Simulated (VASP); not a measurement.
All values below come from vdW-DF-cx, VASP's PBE PAW potentials (set 64) (plane waves; VASP).

VASP ran on this input.

INCAR:
```
# general
SYSTEM   = V
PREC     = Accurate
ENCUT    = 520
LREAL    = .False.
LASPH    = .True.

# electronic loop
EDIFF    = 1E-7
NELM     = 100
ALGO     = Normal
LMAXMIX  = 4

# smearing
ISMEAR   = 1
SIGMA    = 0.1

# functional
GGA      = CX
LUSE_VDW = .True.
AGGAC    = 0.0

# ions
ISIF     = 2

# output
LWAVE    = .False.
LCHARG   = .False.
```

KPOINTS:
```
Automatic mesh
0
Gamma
17 17 17
0 0 0
```

File POSCAR:
```
V
2.9001020
 -0.4999999397   0.4999999397   0.4999999397
  0.4999999397  -0.4999999397   0.4999999397
  0.4999999397   0.4999999397  -0.4999999397
V
1
Cart
  0.0000000000   0.0000000000   0.0000000000
```

POTCAR, in this order: V_sv (PBE.64 set). Program: vasp_std.

Output

OSZICAR:
```
       N       E                     dE             d eps       ncg     rms          rms(c)
DAV:   1     0.891243991110E+02    0.89124E+02   -0.73229E+03  3302   0.145E+03
DAV:   2    -0.604263622107E+01   -0.95167E+02   -0.93393E+02  3430   0.373E+02
DAV:   3    -0.744293571837E+01   -0.14003E+01   -0.13797E+01  3426   0.537E+01
DAV:   4    -0.745061526978E+01   -0.76796E-02   -0.76792E-02  3340   0.429E+00
DAV:   5    -0.745070950957E+01   -0.94240E-04   -0.94241E-04  3424   0.459E-01    0.217E+01
DAV:   6    -0.621792415009E+01    0.12328E+01   -0.45350E+00  3316   0.332E+01    0.330E+00
DAV:   7    -0.619338146736E+01    0.24543E-01   -0.38312E-02  3340   0.250E+00    0.132E+00
DAV:   8    -0.618580239383E+01    0.75791E-02   -0.74825E-03  3312   0.156E+00    0.697E-02
DAV:   9    -0.618577693640E+01    0.25457E-04   -0.20994E-04  3342   0.250E-01    0.315E-02
DAV:  10    -0.618578828442E+01   -0.11348E-04   -0.96564E-06  3316   0.397E-02    0.285E-03
DAV:  11    -0.618578840188E+01   -0.11746E-06   -0.28962E-07  3280   0.790E-03    0.716E-04
DAV:  12    -0.618578857287E+01   -0.17099E-06   -0.16374E-08  1650   0.213E-03    0.283E-04
DAV:  13    -0.618578858134E+01   -0.84647E-08   -0.95587E-10  1650   0.481E-04
   1 F= -.61857886E+01 E0= -.61856606E+01  d E =-.384093E-03
```

**OUTCAR**
```
------------------------ aborting loop because EDIFF is reached ----------------------------------------
  FORCE on cell =-STRESS in cart. coord.  units (eV):
  Direction    XX          YY          ZZ          XY          YZ          ZX
  --------------------------------------------------------------------------------------
  Total        1.0502089      1.0502089      1.0502089      0.0000000     -0.0000000      0.0000000
  in kB      137.9674352    137.9674352    137.9674352      0.0000000     -0.0000000      0.0000000
  external PRESSURE =     137.9674352 kB  Pullay stress =       0.0000000 kB
  volume of cell :       12.20
      direct lattice vectors                 reciprocal lattice vectors
    -1.450050825  1.450050825  1.450050825     0.000000000  0.344815500  0.344815500
     1.450050825 -1.450050825  1.450050825     0.344815500  0.000000000  0.344815500
     1.450050825  1.450050825 -1.450050825     0.344815500  0.344815500  0.000000000
 POSITION                                       TOTAL-FORCE (eV/Angst)
 -----------------------------------------------------------------------------------
      0.00000      0.00000      0.00000         0.000000      0.000000     -0.000000
 -----------------------------------------------------------------------------------
    total drift:                                0.000000     -0.000000      0.000000
  FREE ENERGIE OF THE ION-ELECTRON SYSTEM (eV)
  ---------------------------------------------------
  free  energy   TOTEN  =        -6.1857885813 eV

  energy  without entropy=       -6.1854044886  energy(sigma->0) =       -6.18566055
```
(Selected blocks of OUTCAR.)

The compound is V in the bcc structure. This cell is one point of a volume scan, at 0.94 of the reference volume. The run is not spin-polarised, so no magnetic state was tried.
